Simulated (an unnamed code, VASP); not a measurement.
**AlAs: VASP beside the unnamed code**

Wanted: the spread between two codes on one cell, functional and k mesh. The cell is generated by rule, not measured, and may not be a known phase. The structure shown is the end of the unnamed-code relaxation below.

Program: the unnamed code. Level of theory: plane waves, with VASP 6.6.1 beside it; PBEsol. Results are calculated unless marked as measured.

**1. Starting point**

It takes space group I-4m2 (No. 119, tetragonal). The conventional cell has a = 3.896 Å, b = 3.896 Å, c = 5.833 Å, α = 90.00°, β = 90.00°, γ = 90.00°. Nearest to Al lie 4 As at 2.43 Å. As has 4 Al at 2.43 Å nearest. Farther neighbours are not listed.

As a file:

```cif
data_structure
_symmetry_space_group_name_H-M 'I-4m2'
_symmetry_Int_Tables_number 119
_cell_length_a 3.8960
_cell_length_b 3.8960
_cell_length_c 5.8330
_cell_angle_alpha 90.000
_cell_angle_beta 90.000
_cell_angle_gamma 90.000
_cell_volume 88.54
loop_
_atom_site_label
_atom_site_type_symbol
_atom_site_symmetry_multiplicity
_atom_site_Wyckoff_symbol
_atom_site_fract_x
_atom_site_fract_y
_atom_site_fract_z
_atom_site_occupancy
Al1 Al 2 a 0.00000 0.00000 0.00000 1
As1 As 2 d 0.50000 0.00000 0.25000 1
```

**2. The unnamed code: relaxation, PBEsol**

The unnamed code runs on its default PAW (the set named soft_2) files.

This run makes the geometry at which the two programs are then compared.

input.yaml

```yaml
crystal:
  lattice:
    - [3.896, 0.0, 0.0]
    - [0.0, 3.896, 0.0]
    - [0.0, 0.0, 5.8841567727]
  atoms:
    - { symbol: Al, position: [0.0, 0.0, 0.0] }
    - { symbol: As, position: [0.5, 0.0, 0.25] }
    - { symbol: Al, position: [0.5, 0.5, 0.5] }
    - { symbol: As, position: [0.0, 0.5, 0.75] }
kpoints:
  mp_grid: { grid: [6, 6, 4] }
scf:
  occupations: { method: fixed }
  max_iter: 120
hamiltonian:
  xc: pbesol
output: {}
relax:
  f_tol: 0.01
  max_steps: 40
  cell: { fix: [a, b, angles] }
```

Launch:

```sh
> dft run input.yaml --threads 4 --pin off --max-ram 10240MiB --backend cpu --events-out ev --progress --plain --runs-dir out
```

Numbers of over 12 decimals in the logs are rounded to 6 here.

The program printed:

```text
Engine: dft, aarch64-unknown-linux-gnu
Pseudopotentials: kind: paw
Pseudopotential: Al, paw, valence charge 3, recommended cutoff 420 eV (normal), Al.paw
Pseudopotential: As, paw, valence charge 15, recommended cutoff 420 eV (normal), As.paw
Functional definition: PBEsol
  exchange = pbesol_x
  correlation = pbesol_c
Crystal: 4 atoms, lattice volume = 89.315 Å³
Basis set: ecut = 420 eV, 1771 PW (Γ), exchange–correlation on 54×54×80 points (8 copies of the dense FFT grid, shifted against one another)
Bands: 22, of which v1, the nominal top of the filled ones, is band 18 counted from 1 (17 counted from 0)
Symmetry: 16 space group operations
Space group: I-4m2 (ITA 119), of the structure as read, at distance tolerance 4.5e-5 Å
k-points: 30 of 144 (time reversal used)
Non-local potential: Al, projectors of the file, l = 0: 2, l = 1: 2, l = 2: 1
Non-local potential: As, projectors of the file, l = 0: 2, l = 1: 2, l = 2: 3, l = 3: 1
PAW form: soft (Blöchl's): semilocal exchange-correlation on the pseudo side does not see the compensation charge
PAW frozen core: Al, regenerated for the run's functional, and the local potential with it (the file was generated under x = pbe(κ = 0.804, μ = 0.219515), c = pbe(β = 0.066725))
PAW frozen core: As, regenerated for the run's functional, and the local potential with it (the file was generated under x = pbe(κ = 0.804, μ = 0.219515), c = pbe(β = 0.066725))
PAW one-centre angular grid: Al, 110 points (default); XC on 64 Gauss nodes
PAW one-centre angular grid: As, 590 points (default); XC on 64 Gauss nodes
Initial density: superposition of atomic densities (neutral atoms: chi_scale 0, normalization atom), corrected by the library's trained network
Initial wavefunctions: pseudopotential atomic-orbital guess
Functional: x = pbesol(κ = 0.804, μ = 0.123457), c = pbesol(β = 0.046)
SCF iter   1: F=—  HF=-10676.820416 eV  |F-HF|=—  |Δ(HF+E_count)|=         —  Δρ=2.49e-3  dr2=9.42e-3  ethr=1.77e-3  ⟨swp⟩=5.0  Hψ=2693  notcnv=0  defer=57
preconditioner: auto → Resta (q_TF=auto, 2.345 Å⁻¹)  ε∞=4.5  [insulator: Δε(μ)=1.045 eV  Ē_g=8.399 eV  n_scr=20 (ndim 8)  ℏωp=15.7 eV  f_vac=0.003  ε∞_Penn≈4.5]
SCF iter   2: F=—  HF=-10676.817742 eV  |F-HF|=—  |Δ(HF+E_count)|=   2.67e-3  Δρ=1.46e-3  dr2=3.10e-3  ethr=2.62e-5  ⟨swp⟩=3.0  Hψ=1486  notcnv=0  defer=60
SCF iter   3: F=—  HF=-10676.817338 eV  |F-HF|=—  |Δ(HF+E_count)|=   4.03e-4  Δρ=4.03e-4  dr2=2.79e-4  ethr=8.60e-6  ⟨swp⟩=2.8  Hψ=932  notcnv=0  defer=60
SCF iter   4: F=—  HF=-10676.817347 eV  |F-HF|=—  |Δ(HF+E_count)|=   8.84e-6  Δρ=1.24e-4  dr2=1.56e-5  ethr=7.74e-7  ⟨swp⟩=2.7  Hψ=1223  notcnv=0  defer=58
SCF iter   5: F=—  HF=-10676.817349 eV  |F-HF|=—  |Δ(HF+E_count)|=   2.16e-6  Δρ=2.56e-5  dr2=5.20e-7  ethr=4.34e-8  ⟨swp⟩=2.0  Hψ=1200  notcnv=0
SCF iter   6: F=-10676.817349 eV  HF=-10676.817349 eV  |F-HF|=3.57e-8  |Δ(HF+E_count)|=   4.23e-7  Δρ=5.58e-6  dr2=1.80e-8  ethr=2.78e-10  ⟨swp⟩=4.5  Hψ=2390  notcnv=0
SCF 1 converged in 6 iterations: F = -10676.817349 eV  dr2 = 1.80e-8
  greatest PAW one-centre occupation: 0.999 electrons in one spin orbital (limit 2), on the As atom at site 3 (counted from 0), in its partial waves of l = 2
relax step   1: F+E_penalty+E_count = -10676.81734900 eV  Δ(F+E_penalty+E_count) = +0.000e0 eV  max|allowed force component| = 1.480e-17 eV/Å  Δτ_max = 0.0000 Å  P = +1.607 GPa  Ω = 89.315 Å³  fix = [a, b, alpha, beta, gamma]  reactions: a +3.005, b +3.005 GPa  (6 SCF iters, dr2 threshold 1.00e-7 eV, accepted)
[...]
relax step   2: F+E_penalty+E_count = -10676.82047493 eV  Δ(F+E_penalty+E_count) = -3.126e-3 eV  max|allowed force component| = 8.912e-17 eV/Å  Δτ_max = 0.0000 Å  P = +2.343 GPa  Ω = 88.537 Å³  energy of the carried Pulay correction = +1.348e-4 eV  fix = [a, b, alpha, beta, gamma]  reactions: a +3.534, b +3.534 GPa  (5 SCF iters, dr2 threshold 4.00e-7 eV, accepted)
[...]
relax step   3: F+E_penalty+E_count = -10676.82033810 eV  Δ(F+E_penalty+E_count) = +1.368e-4 eV  max|allowed force component| = 8.755e-17 eV/Å  Δτ_max = 0.0000 Å  P = +2.341 GPa  Ω = 88.537 Å³  fix = [a, b, alpha, beta, gamma]  reactions: a +3.533, b +3.533 GPa  stress off target by 4.43e-2 GPa on what of the cell is left free  SCF on the basis re-selected at this cell (its energy is not comparable with the rows above)  (5 SCF iters)
basis re-selected at this cell: Δ(F+E_penalty+E_count) = +1.368e-4 eV, ΔP = -0.002 GPa vs the last step (what re-selecting the basis moved, of the pressure what is left beyond the Pulay correction that the steps carried, after the strain that the cell walked since its last selection, with what the two solves' SCF thresholds leave and, on support functions, any second-order correction that the steps lacked; it is no m [...]
SCF converged after 5 iterations
Free energy (F): -10676.820338 eV
Harris-Foulkes:  -10676.820338 eV  (|F-HF|=3.09e-11)
Internal energy: -10676.820338 eV  (E = F + TS)
E sigma→0 (E₀):  -10676.820338 eV
Fermi energy:    6.650993 eV
--- Per-component energies (eV) ---
  E_band       = -528.067420
  E_kinetic    = 254.914068
  E_local      = -4193.762725  (includes V_loc(G=0)·N_el)
  E_nonlocal   = -1315.116764
  E_hartree    = 2245.122404
  E_xc         = -236.714371
  E_vxc        = -217.636152  (∫ρ·V_xc dr)
  E_paw        = -4496.546662  (= ΣΔE_a)
  E_vpaw       = 453.289601  (= ΣTr[D̂ρ^β])
  E_aug_tail   = 0.000010  (compensation charges beyond the density's cutoff)
  E_ewald      = -2936.687434
  E_core_change = 1.971135  (= ΣΔE_core)
  E_smearing   = -0.000000  (= −TS)
  E_closure    = -0.000000  (closes the sum)
  Σ components = -10676.820338   (vs F -10676.820338, Δ=0.00e0)
--- Forces (eV/Å), atoms counted from 1 ---
  atom   1  Al    -0.00000000    -0.00000000     0.00000000
  atom   2  As     0.00000000     0.00000000    -0.00000000
  atom   3  Al    -0.00000000    -0.00000000     0.00000000
  atom   4  As     0.00000000     0.00000000    -0.00000000
  max |Σ_I F_I| component: 2.67e-16 eV/Å
--- Stress (GPa, compression-positive) ---
        3.533161       0.000000       0.000000
        0.000000       3.533161      -0.000000
        0.000000       0.000000      -0.044330
  P = ⅓ Tr σ = 2.3407 GPa (23.407 kbar)
--- Relaxed structure (2 steps of the walk, 2 accepted, 1 SCFs on fresh bases) ---
  F+E_penalty+E_count = -10676.82033810 eV   max|allowed force component| = 8.755e-17 eV/Å   (the final SCF, on the basis selected at the relaxed cell)
  cell:  # Å, volume = 88.5373 Å³
    - [3.896, 0.0, 0]
    - [0.0, 3.896, 0]
    - [0, 0, 5.832955]
  atoms:
    - { symbol: Al, position: [0, 0, 0.0] }
    - { symbol: As, position: [0.500000, 0, 0.25] }
    - { symbol: Al, position: [0.500000, 0.500000, 0.5] }
    - { symbol: As, position: [0, 0.500000, 0.750000] }
```

Elapsed: 3.4 s, on 4 threads of Arm Neoverse V1, shared host; peak memory 0.36 GiB.

**3. VASP: single point, PBEsol**

The same cell, functional and mesh now go to VASP, with its own data sets.

Lines of VASP's logs that name or quote its potential files are left out.

INCAR

```
SYSTEM = AlAs
PREC = Accurate
ENCUT = 500
EDIFF = 1E-06
NELM = 120
ISMEAR = 0
SIGMA = 0.01
LREAL = .FALSE.
ALGO = Normal
GGA = PS
NBANDS = 14
LORBIT = 11
LWAVE = .FALSE.
LCHARG = .FALSE.
ISIF = 2
LASPH = .TRUE.
GGA_COMPAT = .FALSE.
EFERMI = MIDGAP
```

POSCAR

```
AlAs
1.0
    3.8960000000      0.0000000000      0.0000000000
    0.0000000000      3.8960000000      0.0000000000
    0.0000000000      0.0000000000      5.8329545989
Al As
2 2
Direct
    0.0000000000      0.0000000000      0.0000000000
    0.5000000000      0.5000000000      0.5000000000
    0.5000000000      0.0000000000      0.2500000000
    0.0000000000      0.5000000000      0.7500000000
```

KPOINTS

```
Automatic mesh
0
Gamma
6 6 4
0 0 0
```

PAW data sets: Al and As (PBE family, release 64).

Launch:

```sh
> mpirun -np 1 vasp_std
```

The program printed:

```text
[banner, memory and clock lines left out]
running    1 mpi-ranks, on    1 nodes
 distrk:  each k-point on    1 cores,    1 groups
 distr:  one band on    1 cores,    1 groups

 POSCAR found type information on POSCAR AlAs
 POSCAR found :  2 types and       4 ions
|                                                                             |
|               ----> ADVICE to this user running VASP <----                  |
|                                                                             |
|     You enforced a specific xc type in the INCAR file but a different       |
|     [... a line on the potential file left out ...]
|     I HOPE YOU KNOW WHAT YOU ARE DOING!                                     |
|                                                                             |

 LDA part: xc-table for (Slater+PW92), standard interpolation
 POSCAR, INCAR and KPOINTS ok, starting setup
 FFT: planning ... GRIDC
 FFT: planning ... GRID_SOFT
 FFT: planning ... GRID
 WAVECAR not read
 entering main loop
       N       E                     dE             d eps       ncg     rms          rms(c)
DAV:   1     0.401082498575E+02    0.40108E+02   -0.55965E+03   840   0.869E+02
DAV:   2    -0.172213412196E+02   -0.57330E+02   -0.52533E+02  1136   0.132E+02
DAV:   3    -0.205755473970E+02   -0.33542E+01   -0.33341E+01  1110   0.333E+01
DAV:   4    -0.206144470276E+02   -0.38900E-01   -0.38895E-01   966   0.434E+00
DAV:   5    -0.206151883018E+02   -0.74127E-03   -0.74126E-03  1258   0.614E-01    0.473E+00
DAV:   6    -0.201640146851E+02    0.45117E+00   -0.52181E-01   924   0.335E+00    0.270E+00
DAV:   7    -0.200637127408E+02    0.10030E+00   -0.28880E-01  1014   0.251E+00    0.868E-01
DAV:   8    -0.200602733562E+02    0.34394E-02   -0.15346E-02   912   0.715E-01    0.133E-01
DAV:   9    -0.200603877682E+02   -0.11441E-03   -0.57557E-04  1014   0.157E-01    0.567E-02
DAV:  10    -0.200604522788E+02   -0.64511E-04   -0.83424E-05   900   0.576E-02    0.869E-03
DAV:  11    -0.200604527012E+02   -0.42242E-06   -0.87571E-06  1070   0.167E-02
   1 F= -.20060453E+02 E0= -.20060453E+02  d E =0.000000E+00
```

From OUTCAR (step 3):

```text
ion  position               nearest neighbor table
   1  0.000  0.000  0.000-   3 2.43   4 2.43   4 2.43   3 2.43
   2  0.500  0.500  0.500-   3 2.43   4 2.43   3 2.43   4 2.43
   3  0.500  0.000  0.250-   1 2.43   2 2.43   2 2.43   1 2.43
   4  0.000  0.500  0.750-   1 2.43   2 2.43   1 2.43   2 2.43

  LATTYP: Found a simple tetragonal cell.
 ALAT       =     3.8960000000
 C/A-ratio  =     1.4971649381

 Subroutine GETGRP returns: Found  8 space group operations
 (whereof  8 operations were pure point group operations)

The static configuration has the point symmetry D_2d.

 Found     30 irreducible k-points:

   k-points           NKPTS =     30   k-points in BZ     NKDIM =     30   number of bands    NBANDS=     14

   dimension x,y,z NGX =    28 NGY =   28 NGZ =   48
   dimension x,y,z NGXF=    56 NGYF=   56 NGZF=   96

   ENCUT  =  500.0 eV  36.75 Ry    6.06 a.u.   7.10  7.10 10.63*2*pi/ulx,y,z

   NELECT =      16.0000    total number of electrons

 k-points in reciprocal lattice and weights: Automatic mesh
   0.00000000  0.00000000  0.00000000       0.007
   0.16666667  0.00000000  0.00000000       0.028
   0.33333333  0.00000000  0.00000000       0.028
   0.50000000  0.00000000  0.00000000       0.014
   0.16666667  0.16666667  0.00000000       0.028
   0.33333333  0.16666667  0.00000000       0.056
   0.50000000  0.16666667  0.00000000       0.028
   0.33333333  0.33333333  0.00000000       0.028
   0.50000000  0.33333333  0.00000000       0.028
[...]
0.50000000  0.33333333  0.50000000       0.028
   0.50000000  0.50000000  0.50000000       0.007

 average (electrostatic) potential at core
       1 -75.7071       2 -75.7071       3 -49.1959       4 -49.1959

 E-fermi :   4.6608

 k-point     1 :       0.0000    0.0000    0.0000
  band No.  band energies     occupation
    ...
      4       2.0470      2.00000
      5       2.0470      2.00000
      6       3.8097      2.00000
      7       4.1201      2.00000
      8       4.1201      2.00000
      9       5.4933      0.00000
     10       6.1555      0.00000
     11       6.5876      0.00000
     12       8.3050      0.00000
     13       8.3050      0.00000
    ...

 k-point     2 :       0.1667    0.0000    0.0000
  band No.  band energies     occupation
    ...
      4       1.0341      2.00000
      5       2.2248      2.00000
      6       2.5338      2.00000
      7       3.3090      2.00000
      8       4.0910      2.00000
      9       6.0887      0.00000
     10       7.1669      0.00000
     11       7.9808      0.00000
     12       8.1714      0.00000
     13       8.4974      0.00000
    ...

 k-point     3 :       0.3333    0.0000    0.0000
  band No.  band energies     occupation
    ...
      4       0.2431      2.00000
      5       0.6068      2.00000
      6       2.1011      2.00000
      7       2.7149      2.00000
      8       3.8823      2.00000
      9       6.8246      0.00000
     10       7.9219      0.00000
     11       8.5054      0.00000
     12       9.0609      0.00000
     13       9.8761      0.00000
    ...

  Total        2.1304224      2.1304224      0.1648408      0.0000000      0.0000000      0.0000000
  in kB       38.5522580     38.5522580      2.9829700      0.0000000      0.0000000      0.0000000
  external PRESSURE =      26.6958286 kB  Pullay stress =       0.0000000 kB

  energy-cutoff  :      500.00
  volume of cell :       88.54
      direct lattice vectors                 reciprocal lattice vectors
     3.896000000  0.000000000  0.000000000     0.256673511  0.000000000  0.000000000
     0.000000000  3.896000000  0.000000000     0.000000000  0.256673511  0.000000000
     0.000000000  0.000000000  5.832954599     0.000000000  0.000000000  0.171439702

 POSITION                                       TOTAL-FORCE (eV/Angst)
 -----------------------------------------------------------------------------------
      0.00000      0.00000      0.00000         0.000000     -0.000000     -0.000000
      1.94800      1.94800      2.91648        -0.000000      0.000000     -0.000000
      1.94800      0.00000      1.45824         0.000000     -0.000000     -0.000000
      0.00000      1.94800      4.37472        -0.000000      0.000000      0.000000
 -----------------------------------------------------------------------------------
    total drift:                                0.000000      0.000000      0.000000

  FREE ENERGIE OF THE ION-ELECTRON SYSTEM (eV)
  ---------------------------------------------------
  free  energy   TOTEN  =       -20.0604527012 eV

  energy  without entropy=      -20.0604527012  energy(sigma->0) =      -20.06045270

 total charge
# of ion       s       p       d       tot
------------------------------------------
    1        0.403   0.377   0.000   0.780
    2        0.403   0.377   0.000   0.780
    3        1.196   1.702   0.025   2.923
    4        1.196   1.702   0.025   2.923
--------------------------------------------------
tot          3.199   4.158   0.051   7.407

[... 3 further parts left out ...]
```

The run ends at a pressure of 2.67 GPa.

**4. Side by side**

Known differences besides the potentials themselves: fixed occupations in the unnamed code, narrow Gaussian smearing in VASP; the data sets hold 36 valence electrons in the unnamed code (on its default PAW (the set named soft_2) files) and 16 in VASP; the cutoff is 420 eV in the unnamed code and 500 eV in VASP; the unnamed code makes its cores anew for this functional, VASP keeps those of its PBE data sets; the unnamed code's pressure holds a Pulay correction, VASP's none. Total energies have different zeros and are not compared.

Compared:

```
              quantity  unnamed  VASP  difference
        pressure (GPa)    2.34   2.67       -0.33
gap on the k mesh (eV)   1.094  1.081      +0.013
```

A gap on the mesh is an upper bound, since the band edges may lie between its points.

**5. What came out**

| Item | Value |
| --- | --- |
| difference in gap on the k mesh (single point, PBEsol) | 0.013 eV |

**Reading.** The difference in gap on the k mesh is 0.013 eV (single point, PBEsol), within the 0.08 eV picked in this series as the mark of a large difference. The data sets hold unlike numbers of valence electrons (36 in the unnamed code and 16 in VASP), so part of the differences may come from the potentials. Such differences can come from data sets, numerical settings and the points named under the comparisons, not from the functional's error against experiment.

[Lines on the potential files, build, host, timing and source positions are cut from VASP's logs without a mark.]

[Logs are printed without paths, hosts, clocks, repeated set-up lines and the standing remarks that a program may print on its own settings, such as how far it seeks lower states.]

[Hosts, paths, dates, database ids (printed as entryN), source tags and the programs' standing remarks are cut or masked in the printed files.]

[VASP runs that did not converge can be left out without a line of their own.]
